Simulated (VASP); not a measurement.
# Which magnetic order does NiPS3 take?

Aim: compare collinear orders of NiPS3. The start is a computed cell from the Materials Project.

Main program and level: VASP 6.6.1; PBEsol, DFT+U (Ni d 6 eV), spin-polarised, from parallel moments; plane waves and PAW (Ni, P, S), in the first sound run; inputs show where later runs differ.

## (1) The starting structure

The structure is monoclinic, space group C2/m (No. 12). The conventional cell has a = 5.820 Å, b = 10.084 Å, c = 6.896 Å, α = 90.00°, β = 106.22°, γ = 90.00°. Nearest to Ni lie 6 S at 2.43 to 2.44 Å. P has 3 S at 2.06 Å and 1 P at 2.18 Å nearest. Nearest to S lie 1 P at 2.06 Å and 2 Ni at 2.43 to 2.44 Å. Nearest to S lie 1 P at 2.06 Å and 2 Ni at 2.44 Å. Farther neighbours and most contacts between anions are not listed.

Coordinates:

```xyz
10
Lattice="2.9098 -5.0420 0.0000 2.9098 5.0420 0.0000 -1.9263 0.0000 6.6214" Properties=species:S:1:pos:R:3 pbc="T T T"
Ni    2.9098    1.6827    0.0000
Ni    2.9098   -1.6827    0.0000
P     0.0037    0.0000    1.0917
P     3.8895    0.0000    5.5297
S     1.0085    1.7433    1.5178
S     2.8847    1.7433    5.1036
S     0.0840    0.0000    5.1028
S     3.8093    0.0000    1.5186
S     1.0085   -1.7433    1.5178
S     2.8847   -1.7433    5.1036
```

## (2) Magnetic order, 10 atoms, start order ferro

Each run starts from other signs of the moments at the same geometry and cutoff; gentle mixing helps it keep them. Any wave vector in a name is a fraction of the reciprocal vectors of the first cell as typed.

Contents of INCAR:

```
SYSTEM = NiPS3
PREC = Normal
ENCUT = 350
EDIFF = 1E-06
NELM = 150
ISMEAR = -1
SIGMA = 0.02
LREAL = .FALSE.
ALGO = Normal
GGA = PS
NBANDS = 48
ISPIN = 2
MAGMOM = 2 2 0 0 0 0 0 0 0 0
LDAU = .TRUE.
LDAUTYPE = 2
LDAUL = 2 -1 -1
LDAUU = 6 0 0
LDAUJ = 0 0 0
LDAUPRINT = 1
LASPH = .TRUE.
LMAXMIX = 4
LORBIT = 11
LWAVE = .FALSE.
LCHARG = .TRUE.
KPAR = 4
AMIX = 0.2
BMIX = 1E-04
AMIX_MAG = 0.8
BMIX_MAG = 1E-04
```

Contents of POSCAR:

```
NiPS3
1.0
    2.9097750000     -5.0420210000      0.0000000000
    2.9097750000      5.0420210000      0.0000000000
   -1.9263320000      0.0000000000      6.6214300000
Ni P S
2 2 6
Direct
    0.3331320000      0.6668680000      0.0000000000
    0.6668680000      0.3331320000      0.0000000000
    0.0552140000      0.0552140000      0.1648810000
    0.9447860000      0.9447860000      0.8351190000
    0.0762910000      0.4220480000      0.2292310000
    0.5779520000      0.9237090000      0.7707690000
    0.2695210000      0.2695210000      0.7706540000
    0.7304790000      0.7304790000      0.2293460000
    0.4220480000      0.0762910000      0.2292310000
    0.9237090000      0.5779520000      0.7707690000
```

Contents of KPOINTS:

```
Automatic mesh
0
Gamma
6 6 4
0 0 0
```

PAW data sets: Ni, P and S (PBE family, release 64).

Launch:

```console
> mpirun -np 4 vasp_std
```

Output:

```text
[banner, memory and clock lines left out]
running    4 mpi-ranks, on    1 nodes
 distrk:  each k-point on    1 cores,    4 groups
 distr:  one band on    1 cores,    1 groups

 POSCAR found type information on POSCAR NiP S
 POSCAR found :  3 types and      10 ions
|                                                                             |
|               ----> ADVICE to this user running VASP <----                  |
|                                                                             |
|     You enforced a specific xc type in the INCAR file but a different       |
|     [... a line on the potential file left out ...]
|     I HOPE YOU KNOW WHAT YOU ARE DOING!                                     |
|                                                                             |

 LDA part: xc-table for (Slater+PW92), standard interpolation
 POSCAR, INCAR and KPOINTS ok, starting setup
 FFT: planning ... GRIDC
 FFT: planning ... GRID_SOFT
 FFT: planning ... GRID
 WAVECAR not read
 entering main loop
       N       E                     dE             d eps       ncg     rms          rms(c)
DAV:   1     0.403652673731E+03    0.40365E+03   -0.21925E+04  9024   0.961E+02
DAV:   2     0.150367722138E+01   -0.40215E+03   -0.37702E+03  9944   0.251E+02
DAV:   3    -0.454693548366E+02   -0.46973E+02   -0.45779E+02 11168   0.993E+01
DAV:   4    -0.469364880007E+02   -0.14671E+01   -0.14603E+01 11000   0.195E+01
DAV:   5    -0.469825010562E+02   -0.46013E-01   -0.45996E-01 11848   0.325E+00    0.281E+01
DAV:   6    -0.470994806388E+02   -0.11698E+00   -0.93474E+00 12040   0.489E+01    0.235E+01
DAV:   7    -0.473950265796E+02   -0.29555E+00   -0.20828E+00 11832   0.127E+01    0.170E+01
DAV:   8    -0.477334131931E+02   -0.33839E+00   -0.73610E-01 12840   0.715E+00    0.881E+00
DAV:   9    -0.479124938812E+02   -0.17908E+00   -0.59837E-01 12104   0.148E+01    0.237E+00
DAV:  10    -0.479513363586E+02   -0.38842E-01   -0.27166E-01 12280   0.453E+00    0.127E+00
DAV:  11    -0.479456774965E+02    0.56589E-02   -0.64610E-02 13104   0.342E+00    0.751E-01
DAV:  12    -0.479495507816E+02   -0.38733E-02   -0.19119E-02 11928   0.193E+00    0.418E-01
DAV:  13    -0.479510858809E+02   -0.15351E-02   -0.33263E-03 13288   0.527E-01    0.261E-01
DAV:  14    -0.479521458979E+02   -0.10600E-02   -0.11747E-03 14344   0.355E-01    0.150E-01
DAV:  15    -0.479524467318E+02   -0.30083E-03   -0.77414E-04 14032   0.315E-01    0.754E-02
DAV:  16    -0.479527058145E+02   -0.25908E-03   -0.37124E-04 14696   0.179E-01    0.492E-02
DAV:  17    -0.479527631272E+02   -0.57313E-04   -0.90856E-05 13408   0.891E-02    0.343E-02
DAV:  18    -0.479528024253E+02   -0.39298E-04   -0.41648E-05 14040   0.881E-02    0.168E-02
DAV:  19    -0.479528140778E+02   -0.11652E-04   -0.28620E-05 12160   0.594E-02    0.102E-02
DAV:  20    -0.479528200400E+02   -0.59623E-05   -0.84811E-06 11848   0.358E-02    0.110E-02
DAV:  21    -0.479528212552E+02   -0.12151E-05   -0.33922E-06  9696   0.124E-02    0.636E-03
DAV:  22    -0.479528215193E+02   -0.26414E-06   -0.29345E-07  6528   0.484E-03
   1 F= -.47952822E+02 E0= -.47952822E+02  d E =-.307921E-10  mag=     4.0000
```

The job ended after 66 s (4 MPI ranks of Intel Xeon 6975P-C (Granite Rapids), shared host; peak memory 1.6 GiB).

The logs omit lines about the potential files and the build; timing stands in the text.

OUTCAR, selected parts (step 2):

```text
ion  position               nearest neighbor table
   1  0.333  0.667  0.000-   5 2.43   6 2.43   9 2.44  10 2.44   7 2.44   8 2.44
   2  0.667  0.333  0.000-   9 2.43  10 2.43   5 2.44   6 2.44   7 2.44   8 2.44
   3  0.055  0.055  0.165-   5 2.06   9 2.06   8 2.06   4 2.18
   4  0.945  0.945  0.835-   6 2.06  10 2.06   7 2.06   3 2.18
   5  0.076  0.422  0.229-   3 2.06   1 2.43   2 2.44
   6  0.578  0.924  0.771-   4 2.06   1 2.43   2 2.44
   7  0.270  0.270  0.771-   4 2.06   2 2.44   1 2.44
   8  0.730  0.730  0.229-   3 2.06   2 2.44   1 2.44
   9  0.422  0.076  0.229-   3 2.06   2 2.43   1 2.44
  10  0.924  0.578  0.771-   4 2.06   2 2.43   1 2.44

  LATTYP: Found a base centered monoclinic cell.
 ALAT       =     5.8195500000
 B/A-ratio  =     1.7327872430
 C/A-ratio  =     1.1849623040
 COS(beta)  =    -0.2793426189

 Subroutine GETGRP returns: Found  4 space group operations
 (whereof  4 operations were pure point group operations)

The static configuration has the point symmetry C_2h.

 Found     47 irreducible k-points:

   k-points           NKPTS =     47   k-points in BZ     NKDIM =     47   number of bands    NBANDS=     48

   dimension x,y,z NGX =    28 NGY =   28 NGZ =   32
   dimension x,y,z NGXF=    56 NGYF=   56 NGZF=   64

   ENCUT  =  350.0 eV  25.72 Ry    5.07 a.u.   8.88  8.88 10.52*2*pi/ulx,y,z

   NELECT =      66.0000    total number of electrons

 k-points in reciprocal lattice and weights: Automatic mesh
   0.00000000  0.00000000  0.00000000       0.007
   0.16666667  0.00000000 -0.00000000       0.028
   0.33333333  0.00000000 -0.00000000       0.028
   0.50000000  0.00000000 -0.00000000       0.014
   0.16666667  0.16666667 -0.00000000       0.014
   0.33333333  0.16666667 -0.00000000       0.028
   0.50000000  0.16666667  0.00000000       0.028
  -0.33333333  0.16666667  0.00000000       0.028
  -0.16666667  0.16666667  0.00000000       0.014
[...]
-0.33333333  0.33333333  0.50000000       0.014
   0.50000000  0.50000000  0.50000000       0.007

atom =   1  type =  1  l = 2

 onsite density matrix

spin component  1

  0.9747  0.0205 -0.0000 -0.0000  0.0000
  0.0205  0.9941 -0.0000  0.0000 -0.0000
 -0.0000 -0.0000  0.9675 -0.0000 -0.0000
 -0.0000  0.0000 -0.0000  0.9943 -0.0206
  0.0000 -0.0000 -0.0000 -0.0206  0.9748

spin component  2

  0.7389 -0.3268 -0.0000 -0.0000 -0.0000
 -0.3268  0.4620  0.0000 -0.0000  0.0000
 -0.0000  0.0000  0.9628 -0.0005  0.0003
 -0.0000 -0.0000 -0.0005  0.4651  0.3255
 -0.0000  0.0000  0.0003  0.3255  0.7393

 occupancies and eigenvectors

  o =  0.2455  v =  0.0000  0.0000  0.0000  0.0000  0.0000  0.5523  0.8337  0.0000  0.0000  0.0000      0.0000  0.0000  0.0000  0.0000  0.0000  0.0000  0.0000  0.0000  0.0000  0.0000
  o =  0.2490  v =  0.0000  0.0000  0.0000  0.0000  0.0000  0.0000  0.0000  0.0008  0.8331 -0.5531      0.0000  0.0000  0.0000  0.0000  0.0000  0.0000  0.0000  0.0000  0.0000  0.0000
  o =  0.9554  v =  0.0000  0.0000  0.0000  0.0000  0.0000 -0.8337  0.5523  0.0000  0.0000  0.0000      0.0000  0.0000  0.0000  0.0000  0.0000  0.0000  0.0000  0.0000  0.0000  0.0000
  o =  0.9554  v =  0.0000  0.0000  0.0000  0.0000  0.0000  0.0000  0.0000 -0.0056 -0.5531 -0.8331      0.0000  0.0000  0.0000  0.0000  0.0000  0.0000  0.0000  0.0000  0.0000  0.0000
  o =  0.9617  v = -0.8450  0.5348 -0.0000 -0.0000  0.0000  0.0000  0.0000  0.0000  0.0000  0.0000      0.0000  0.0000  0.0000  0.0000  0.0000  0.0000  0.0000  0.0000  0.0000  0.0000
  o =  0.9617  v =  0.0000  0.0000 -0.0061 -0.5345 -0.8452  0.0000  0.0000  0.0000  0.0000  0.0000      0.0000  0.0000  0.0000  0.0000  0.0000  0.0000  0.0000  0.0000  0.0000  0.0000
  o =  0.9628  v =  0.0000  0.0000  0.0000  0.0000  0.0000  0.0000  0.0000 -1.0000  0.0037  0.0043      0.0000  0.0000  0.0000  0.0000  0.0000  0.0000  0.0000  0.0000  0.0000  0.0000
  o =  0.9675  v =  0.0000  0.0000  1.0000 -0.0031 -0.0052  0.0000  0.0000  0.0000  0.0000  0.0000      0.0000  0.0000  0.0000  0.0000  0.0000  0.0000  0.0000  0.0000  0.0000  0.0000
  o =  1.0071  v = -0.5348 -0.8450  0.0000  0.0000 -0.0000  0.0000  0.0000  0.0000  0.0000  0.0000      0.0000  0.0000  0.0000  0.0000  0.0000  0.0000  0.0000  0.0000  0.0000  0.0000
  o =  1.0073  v =  0.0000 -0.0000  0.0002 -0.8452  0.5345  0.0000  0.0000  0.0000  0.0000  0.0000      0.0000  0.0000  0.0000  0.0000  0.0000  0.0000  0.0000  0.0000  0.0000  0.0000

atom =   2  type =  1  l = 2

 onsite density matrix

spin component  1

spin component  2

 occupancies and eigenvectors

 average (electrostatic) potential at core
       1 -87.0579       2 -87.0579       3 -85.5160       4 -85.5160       5 -86.9083
       6 -86.9083       7 -86.9297       8 -86.9297       9 -86.9083      10 -86.9083

 E-fermi :   4.8664

 spin component 1
 k-point     1 :       0.0000    0.0000    0.0000
  band No.  band energies     occupation
    ...
     31       3.0333      1.00000
     32       3.4683      1.00000
     33       3.5259      1.00000
     34       4.0694      1.00000
     35       4.0912      1.00000
     36       6.7376      0.00000
     37       7.2972      0.00000
     38       7.9147      0.00000
     39       8.0278      0.00000
     40       8.3470      0.00000
    ...

 k-point     2 :       0.1667    0.0000   -0.0000
  band No.  band energies     occupation
    ...
     31       2.9183      1.00000
     32       3.4381      1.00000
     33       3.4565      1.00000
     34       3.6728      1.00000
     35       3.9778      1.00000
     36       7.0805      0.00000
     37       7.5038      0.00000
     38       7.9992      0.00000
     39       8.0738      0.00000
     40       8.2814      0.00000
    ...

 k-point     3 :       0.3333    0.0000   -0.0000
  band No.  band energies     occupation
    ...
     31       2.8522      1.00000
     32       3.3054      1.00000
     33       3.4437      1.00000
     34       3.7678      1.00000
     35       3.9230      1.00000
     36       7.1514      0.00000
     37       7.3173      0.00000
     38       7.8860      0.00000
     39       8.1005      0.00000
     40       8.4318      0.00000
    ...

 k-point     4 :       0.5000    0.0000   -0.0000
  band No.  band energies     occupation
    ...
     31       3.0765      1.00000
     32       3.1378      1.00000
     33       3.2999      1.00000
     34       3.8846      1.00000
     35       4.1254      1.00000
     36       6.9626      0.00000
     37       7.0187      0.00000
     38       7.8023      0.00000
     39       8.0490      0.00000
     40       8.1706      0.00000
    ...

 k-point     5 :       0.1667    0.1667   -0.0000
  band No.  band energies     occupation
    ...
     31       2.8830      1.00000
     32       3.0010      1.00000
     33       3.6026      1.00000
     34       3.6366      1.00000
     35       3.9370      1.00000
     36       7.0372      0.00000
     37       7.2718      0.00000
     38       7.9639      0.00000
     39       8.1908      0.00000
     40       8.4350      0.00000
    ...

 k-point     6 :       0.3333    0.1667   -0.0000
  band No.  band energies     occupation
    ...
     31       3.0373      1.00000
     32       3.2307      1.00000
     33       3.4276      1.00000
     34       3.7672      1.00000
     35       4.1453      1.00000
     36       6.7818      0.00000
     37       6.8505      0.00000
     38       7.7564      0.00000
     39       7.9614      0.00000
     40       8.2073      0.00000
    ...

  Total       -2.6413923     -2.6878539     -0.4481987      0.0000000      0.0000000     -0.0259265
  in kB      -21.7819948    -22.1651355     -3.6960290      0.0000000      0.0000000     -0.2138004
  external PRESSURE =     -15.8810531 kB  Pullay stress =       0.0000000 kB

  energy-cutoff  :      350.00
  volume of cell :      194.29
      direct lattice vectors                 reciprocal lattice vectors
     2.909775000 -5.042021000  0.000000000     0.171834592 -0.099166584  0.049990783
     2.909775000  5.042021000  0.000000000     0.171834592  0.099166584  0.049990783
    -1.926332000  0.000000000  6.621430000     0.000000000  0.000000000  0.151024779

 POSITION                                       TOTAL-FORCE (eV/Angst)
 -----------------------------------------------------------------------------------
      2.90977      1.68270      0.00000        -0.000000     -0.000837     -0.000000
      2.90977     -1.68270      0.00000        -0.000000      0.000837     -0.000000
      0.00371      0.00000      1.09175         0.009496      0.000000     -0.338067
      3.88951      0.00000      5.52968        -0.009496      0.000000      0.338067
      1.00848      1.74331      1.51784        -0.121175     -0.208075      0.096145
      2.88474      1.74331      5.10359         0.121175     -0.208075     -0.096145
      0.08396      0.00000      5.10283        -0.240922      0.000000     -0.105310
      3.80926      0.00000      1.51860         0.240922      0.000000      0.105310
      1.00848     -1.74331      1.51784        -0.121175      0.208075      0.096145
      2.88474     -1.74331      5.10359         0.121175      0.208075     -0.096145
 -----------------------------------------------------------------------------------
    total drift:                                0.000000     -0.000000     -0.000000

  FREE ENERGIE OF THE ION-ELECTRON SYSTEM (eV)
  ---------------------------------------------------
  free  energy   TOTEN  =       -47.9528215193 eV

  energy  without entropy=      -47.9528215193  energy(sigma->0) =      -47.95282152

 total charge
# of ion       s       p       d       tot
------------------------------------------
    1        0.377   0.423   8.249   9.048
    2        0.377   0.423   8.249   9.048
    3        0.993   1.419   0.000   2.412
    4        0.993   1.419   0.000   2.412
    5        1.353   2.336   0.000   3.689
    6        1.353   2.336   0.000   3.689
    7        1.352   2.337   0.000   3.689
    8        1.352   2.337   0.000   3.689
    9        1.353   2.336   0.000   3.689
   10        1.353   2.336   0.000   3.689
--------------------------------------------------
tot         10.857  17.701  16.497  45.055

 magnetization (x)
# of ion       s       p       d       tot
------------------------------------------
    1        0.005   0.003   1.536   1.544
    2        0.005   0.003   1.536   1.544
    3        0.001   0.007   0.000   0.008
    4        0.001   0.007   0.000   0.008
    5        0.009   0.079   0.000   0.088
    6        0.009   0.079   0.000   0.088
    7        0.009   0.079   0.000   0.089
    8        0.009   0.079   0.000   0.089
    9        0.009   0.079   0.000   0.088
   10        0.009   0.079   0.000   0.088
--------------------------------------------------
tot          0.066   0.496   3.073   3.635

[... 6 further parts left out ...]
```

The magnetic state follows from one typed start and may not be the lowest. The gap is read on the k-mesh alone, so it is an upper bound where the band edges lie off the mesh. The PAW data sets were made with PBE, which is usual practice but a small mismatch for other functionals.

Numbers from this step:

```yaml
electronic_cycles: 22
electrons: 66
free_energy_toten: -47.95 eV
fermi_energy: 4.866 eV
moment_of_the_cell_from_the_last_line_of_the_log: 4 μB
metallic: no
gap_on_the_k_mesh: 1.211 eV
least_direct_gap_on_the_k_mesh: 1.240 eV
```

Spin moment in the PAW sphere by atom:

```tsv
atom	spin moment in the PAW sphere (μB)
Ni1	1.54
Ni2	1.54
P3	0.01
P4	0.01
S5	0.09
S6	0.09
S7	0.09
S8	0.09
S9	0.09
S10	0.09
```

Force by atom:

```tsv
atom	x (eV/Å)	y (eV/Å)	z (eV/Å)	size
Ni1	0.000	-0.001	0.000	0.001
Ni2	0.000	0.001	0.000	0.001
P3	0.009	0.000	-0.338	0.338
P4	-0.009	0.000	0.338	0.338
S5	-0.121	-0.208	0.096	0.259
S6	0.121	-0.208	-0.096	0.259
S7	-0.241	0.000	-0.105	0.263
S8	0.241	0.000	0.105	0.263
S9	-0.121	0.208	0.096	0.259
S10	0.121	0.208	-0.096	0.259
```

Spin density in the ac plane of the conventional cell at fractional y = 0.000, with atoms of P and S within 0.2 Å of it.

Ten even steps from '_' (-0.99 × 1e-2 e/Å³) to '@' (4.74 × 1e-2 e/Å³), each cell a mean:
```
::::::::::::::..............::::
::::::==****--::........::::::::
....--**@@@@**--......::::::....
....::--::++++--::::::::::::::::
--::----__::--::::::::::----====
----====..........::::::::------
::------..........::::::::::::::
::::::::..............::::::::::
::::::........................::
::::::....................::::::
::::::::::::............::::::::
::----::::::::..........::==----
--====--::::::::..::....--++----
--==----::::::::::--==____--::::
....::::::::....::++##****==....
....::::::......::==##@@##--::..
::::::............::--==--::::::
::::..................::::....::
```
Columns run along a (5.8 Å), rows up along c (6.9 Å), edges of the conventional cell, whose origin can differ from the input's. Atoms in or near the plane, at fractional coordinates: P at (0.06, 0.16), P at (0.94, 0.84), S at (0.27, 0.77), S at (0.73, 0.23).

Valence density in the ac plane of the conventional cell at fractional y = 0.000, with atoms of P and S within 0.2 Å of it. It is the smooth field of the valence electrons, not physical close to the nuclei.

Ten even steps from '0' (-0.1 e/Å³) to '9' (1.1 e/Å³), each cell a mean:
```
7532233221111357
6644665321112455
4778998421123520
7898268411124532
6797486311123555
3479974211112333
2245532111111111
1122211111111111
1111111111111111
1111111111111111
1111111111123321
2222111112368642
4443211113798964
5454211125833987
2045211126967988
2353211125887666
7642111123443346
7532111222222246
```
Columns run along a (5.8 Å), rows up along c (6.9 Å), edges of the conventional cell, whose origin can differ from the input's. Atoms in or near the plane, at fractional coordinates: P at (0.06, 0.16), P at (0.94, 0.84), S at (0.27, 0.77), S at (0.73, 0.23).

The largest moment at the end is 1.54 μB, and the moments of the cell sum to 4.00 μB.

[end of part 1 of 3]

[Lines on the potential files, build, host, timing and source positions are cut from VASP's logs without a mark.]

[Logs are printed without paths, hosts, clocks, repeated set-up lines and the standing remarks that a program may print on its own settings, such as how far it seeks lower states.]

[Hosts, paths, dates, database ids (printed as entryN), source tags and the programs' standing remarks are cut or masked in the printed files.]

[Runs that stopped without an error message from VASP are left out.]

[In band tables of VASP the shares of atoms and orbitals are scaled to a sum of 1 inside the atoms' spheres.]
